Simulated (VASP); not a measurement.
Here is the system:

```
CELL_PARAMETERS angstrom
      2.85732     0.00000     0.00000
      0.00000     2.85732     0.00000
      0.00000     0.00000     2.85732
ATOMIC_POSITIONS crystal
  Cr 0.00000 0.00000 0.00000
  Cr 0.50000 0.50000 0.50000
```
Starting moments (μB, in the order of the record's atoms Cr Cr): 1.0 -1.0.

All values below come from PBE GGA, VASP's PBE PAW potentials (set 64) (plane waves; VASP 6.6.1). Settings: 480 eV cut-off, 12×12×12 Γ-centred mesh, first-order Methfessel-Paxton smearing of 0.10 eV, potentials Cr_pv.

Energy and stress use the plane-wave basis of the starting cell.

Question: The ions, cell shape and volume at an external pressure of 30.0 GPa are relaxed. Predict the relaxed structure.

Answer: 
```
CELL_PARAMETERS angstrom
      2.75703     0.00000     0.00000
      0.00000     2.75703     0.00000
      0.00000     0.00000     2.75703
ATOMIC_POSITIONS crystal
  Cr 0.00000 0.00000 0.00000
  Cr 0.50000 0.50000 0.50000
```
Space group Im-3m (229), at a tolerance of 0.03 Å. The cell ends with 0.00 μB, on the sites 0.00 0.00 μB.

Question: How do energy and volume change from the first to the last step?

Answer: The energy (σ→0) changes by +102.6 meV/atom and the volume by -10.2 %, in 5 ionic steps.

This is bcc Cr, started with antiferromagnetic order and relaxed under an external pressure of 30 GPa. It ends non-magnetic. On the way, a trial step shrank the cell far below its final volume, which can quench the moments, and they weren't set again afterwards. So an antiferromagnetic state at the final volume isn't ruled out. Symmetry was kept, so distortions that lower it aren't found.
